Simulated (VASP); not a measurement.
Method: PBEsol GGA, VASP's PBE PAW potentials (set 64) (plane waves; VASP).

A VASP calculation is set up with these files.

### INCAR
```
NELM = 100   # most electronic steps
LASPH = .True.   # aspherical one-centre terms
ALGO = Normal   # blocked Davidson
GGA = PS
SYSTEM = Li2S
ISMEAR = -5
ENCUT = 520
LCHARG = .True.
EDIFF = 1E-7
NEDOS = 601   # DOS grid
PREC = Accurate
ISIF = 2   # forces and stress, cell fixed
LORBIT = 11   # lm-projected
LWAVE = .False.
LREAL = .False.   # projection in real space or not
```

**KPOINTS**
```
Automatic mesh
0
Gamma
8 8 8
0 0 0
```

**POSCAR**
```
Li2S
1
    0.0000000000     2.8272200709     2.8272200709
    2.8272200709     0.0000000000     2.8272200709
    2.8272200709     2.8272200709     0.0000000000
Li S
2 1
Direct
  0.2500000000   0.2500000000   0.2500000000
  0.7500000000   0.7500000000   0.7500000000
  0.0000000000   0.0000000000   0.0000000000
```

POTCAR, in this order: Li_sv S (PBE.64 set). Program: vasp_std.

Output of the run:

**OUTCAR**
```
 ion  position               nearest neighbor table
   1  0.250  0.250  0.250-   3 2.45   3 2.45   3 2.45   3 2.45
   2  0.750  0.750  0.750-   3 2.45   3 2.45   3 2.45   3 2.45
   3  0.000  0.000  0.000-   2 2.45   2 2.45   2 2.45   1 2.45   1 2.45   1 2.45   2 2.45   1 2.45
  LATTYP: Found a face centered cubic cell.
 ALAT       =     5.6544401418
 Subroutine PRICEL returns:
 Original cell was already a primitive cell.
 Subroutine GETGRP returns: Found 48 space group operations
The static configuration has the point symmetry O_h .
The dynamic configuration has the point symmetry O_h .
 Subroutine INISYM returns: Found 48 space group operations
 Subroutine IBZKPT returns following result:
 Found     29 irreducible k-points:

 Following reciprocal coordinates:
            Coordinates               Weight
  0.000000  0.000000  0.000000      1.000000
  0.125000  0.000000  0.000000      8.000000
  0.250000  0.000000  0.000000      8.000000
  0.375000  0.000000  0.000000      8.000000
  0.500000  0.000000  0.000000      4.000000
  0.125000  0.125000  0.000000      6.000000
  0.250000  0.125000  0.000000     24.000000
  0.375000  0.125000  0.000000     24.000000
  0.500000  0.125000  0.000000     24.000000
 -0.375000  0.125000  0.000000     24.000000
 -0.250000  0.125000  0.000000     24.000000
 -0.125000  0.125000  0.000000     12.000000
  0.250000  0.250000  0.000000      6.000000
  0.375000  0.250000  0.000000     24.000000
  0.500000  0.250000  0.000000     24.000000
 -0.375000  0.250000  0.000000     24.000000
 -0.250000  0.250000  0.000000     12.000000
  0.375000  0.375000  0.000000      6.000000
  0.500000  0.375000  0.000000     24.000000
 -0.375000  0.375000  0.000000     12.000000
  0.500000  0.500000  0.000000      3.000000
  0.375000  0.250000  0.125000     24.000000
  0.500000  0.250000  0.125000     48.000000
 -0.375000  0.250000  0.125000     24.000000
  0.500000  0.375000  0.125000     24.000000
 -0.375000  0.375000  0.125000     48.000000
 -0.250000  0.375000  0.125000     24.000000
 -0.375000  0.500000  0.125000     12.000000
 -0.250000  0.500000  0.250000      6.000000
   k-points           NKPTS =     29   k-points in BZ     NKDIM =     29   number of bands    NBANDS=     10
   number of dos      NEDOS =    601   number of ions     NIONS =      3
   total plane-waves  NPLWV =  27000
   dimension x,y,z NGX =    30 NGY =   30 NGZ =   30
   dimension x,y,z NGXF=    60 NGYF=   60 NGZF=   60
   ions per type =               2   1
   PREC   = accura    normal or accurate (medium, high low for compatibility)
   ISTART =      0    job   : 0-new  1-cont  2-samecut
   ICHARG =      2    charge: 1-file 2-atom 10-const
   ISPIN  =      1    spin polarized calculation?
   LNONCOLLINEAR =      F non collinear calculations
   LSORBIT =      F    spin-orbit coupling
   INIWAV =      1    electr: 0-lowe 1-rand  2-diag
   ENCUT  =  520.0 eV  38.22 Ry    6.18 a.u.   7.43  7.43  7.43*2*pi/ulx,y,z
   NELM   =    100;   NELMIN=  2; NELMDL= -5     # of ELM steps
   EDIFF  = 0.1E-06   stopping-criterion for ELM
   LREAL  =      F    real-space projection
   NLSPLINE    = F    spline interpolate recip. space projectors
   LMAXMIX     =    2 max onsite mixed and CHGCAR
   VOSKOWN=      0    Vosko Wilk Nusair interpolation
   EDIFFG = 0.1E-05   stopping-criterion for IOM
   NSW    =      0    number of steps for IOM
   NBLOCK =      1;   KBLOCK =      1    inner block; outer block
   IBRION =     -1    ionic relax: 0-MD 1-quasi-New 2-CG
   NFREE  =      0    steps in history (QN), initial steepest desc. (CG)
   ISIF   =      2    stress and relaxation
   ISYM   =      2    0-nonsym 1-usesym 2-fastsym
   TEIN   =    0.0    initial temperature
   TEBEG  =    0.0;   TEEND  =   0.0 temperature during run
...
```

**OSZICAR**
```
       N       E                     dE             d eps       ncg     rms          rms(c)
DAV:   1     0.378024008149E+02    0.37802E+02   -0.56954E+03   580   0.117E+03
DAV:   2    -0.680227928847E+01   -0.44605E+02   -0.43645E+02   750   0.195E+02
DAV:   3    -0.124407286820E+02   -0.56384E+01   -0.56220E+01  1022   0.557E+01
DAV:   4    -0.126650570443E+02   -0.22433E+00   -0.22413E+00   884   0.126E+01
DAV:   5    -0.126699732107E+02   -0.49162E-02   -0.49156E-02   882   0.153E+00    0.361E+00
DAV:   6    -0.123946759121E+02    0.27530E+00   -0.58033E-01   626   0.344E+00    0.264E+00
DAV:   7    -0.123714337368E+02    0.23242E-01   -0.16849E-01   834   0.204E+00    0.150E+00
DAV:   8    -0.123756283410E+02   -0.41946E-02   -0.24622E-02   760   0.118E+00    0.460E-01
DAV:   9    -0.123751422268E+02    0.48611E-03   -0.18990E-03   792   0.252E-01    0.195E-01
DAV:  10    -0.123754206008E+02   -0.27837E-03   -0.57190E-04   632   0.166E-01    0.904E-02
DAV:  11    -0.123754176978E+02    0.29030E-05   -0.35828E-05   850   0.509E-02    0.264E-02
DAV:  12    -0.123754190910E+02   -0.13931E-05   -0.57394E-06   646   0.187E-02    0.133E-02
DAV:  13    -0.123754188936E+02    0.19734E-06   -0.52921E-07   840   0.761E-03    0.420E-03
DAV:  14    -0.123754188480E+02    0.45666E-07   -0.79730E-08   428   0.300E-03
   1 F= -.12375419E+02 E0= -.12375419E+02  d E =0.000000E+00
```

**OUTCAR**
```
------------------------ aborting loop because EDIFF is reached ----------------------------------------
  FORCE on cell =-STRESS in cart. coord.  units (eV):
  Direction    XX          YY          ZZ          XY          YZ          ZX
  --------------------------------------------------------------------------------------
  Total        0.0012226      0.0012226      0.0012226      0.0000000     -0.0000000      0.0000000
  in kB        0.0433407      0.0433407      0.0433407      0.0000000     -0.0000000      0.0000000
  external PRESSURE =       0.0433407 kB  Pullay stress =       0.0000000 kB
  volume of cell :       45.20
      direct lattice vectors                 reciprocal lattice vectors
     0.000000000  2.827220071  2.827220071    -0.176852168  0.176852168  0.176852168
     2.827220071  0.000000000  2.827220071     0.176852168 -0.176852168  0.176852168
     2.827220071  2.827220071  0.000000000     0.176852168  0.176852168 -0.176852168
 POSITION                                       TOTAL-FORCE (eV/Angst)
 -----------------------------------------------------------------------------------
      1.41361      1.41361      1.41361        -0.000000     -0.000000     -0.000000
      4.24083      4.24083      4.24083         0.000000      0.000000      0.000000
      0.00000      0.00000      0.00000        -0.000000     -0.000000     -0.000000
 -----------------------------------------------------------------------------------
    total drift:                                0.000000     -0.000000      0.000000
  FREE ENERGIE OF THE ION-ELECTRON SYSTEM (eV)
  ---------------------------------------------------
  free  energy   TOTEN  =       -12.3754188480 eV

  energy  without entropy=      -12.3754188480  energy(sigma->0) =      -12.37541885

 total charge

# of ion       s       p       d       tot
------------------------------------------
    1        2.022   0.067   0.000   2.089
    2        2.022   0.067   0.000   2.089
    3        1.297   2.478   0.000   3.775
--------------------------------------------------
tot          5.342   2.612   0.000   7.954
```
(Selected blocks of OUTCAR.)

### OUTCAR
```
 val. band max:        1.5566932191   @ k =   0.0000   0.0000   0.0000

 cond. band min:       4.7597761335   @ k =   0.5000   0.5000   0.0000


 Fermi energy:         1.6205062344

 k-point     1 :       0.0000    0.0000    0.0000
  band No.  band energies     occupation
      1     -41.9028      2.00000
      2     -41.8528      2.00000
      3      -9.5236      2.00000
      4       1.5567      2.00000
      5       1.5567      2.00000
      6       1.5567      2.00000
      7       5.7808      0.00000
      8       7.7147      0.00000
      9       7.7147      0.00000
     10       7.7147      0.00000

 k-point     2 :       0.1250    0.0000    0.0000
  band No.  band energies     occupation
      1     -41.9007      2.00000
      2     -41.8545      2.00000
      3      -9.4642      2.00000
      4       0.9294      2.00000
      5       1.4640      2.00000
      6       1.4640      2.00000
      7       6.2214      0.00000
      8       7.9568      0.00000
      9       7.9569      0.00000
     10       8.0888      0.00000

 k-point     3 :       0.2500    0.0000    0.0000
  band No.  band energies     occupation
      1     -41.8949      2.00000
      2     -41.8596      2.00000
      3      -9.3113      2.00000
      4      -0.2077      2.00000
      5       1.2644      2.00000
      6       1.2644      2.00000
      7       6.8992      0.00000
      8       8.2829      0.00000
      9       8.2829      0.00000
     10       8.9598      0.00000

 k-point     4 :       0.3750    0.0000    0.0000
  band No.  band energies     occupation
      1     -41.8863      2.00000
      2     -41.8673      2.00000
      3      -9.1422      2.00000
      4      -1.1077      2.00000
      5       1.0912      2.00000
      6       1.0912      2.00000
      7       7.4435      0.00000
      8       8.1677      0.00000
      9       8.1677      0.00000
     10       9.6662      0.00000

 k-point     5 :       0.5000    0.0000    0.0000
...
```

The compound is Li2S in the antifluorite structure. It was relaxed first.
